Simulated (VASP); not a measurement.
Given:

```
CELL_PARAMETERS angstrom
      3.23836     0.00000     0.00000
     -1.61918     2.80451     0.00000
      0.00000     0.00000     3.19363
ATOMIC_POSITIONS crystal
  Mo 0.00000 0.00000 0.00000
  P  0.66667 0.33333 0.50000
```

Computed with PBE GGA, VASP's PBE PAW potentials (set 64) (plane waves; VASP). Settings: 400 eV cut-off, 8×8×6 Γ-centred mesh, Gaussian smearing of 0.050 eV, potentials Mo_sv P.

Question: Give the stress tensor in GPa (positive for a compressed cell).

Answer: 
```
-0.51   0.00   0.00
 0.00  -0.51   0.00
 0.00   0.00   1.13
```
The pressure is its mean diagonal, 0.03 GPa.

The structure was generated: MoP was put into the WC type (P-6m2), which need not be its known phase. It was relaxed first, which changed the volume by -6 %. The k-mesh is coarse (spacing up to 0.33 per Å, 2π included), so the numbers may not be converged in it. The electron count is odd and the run is not spin-polarised, which forces a metal.
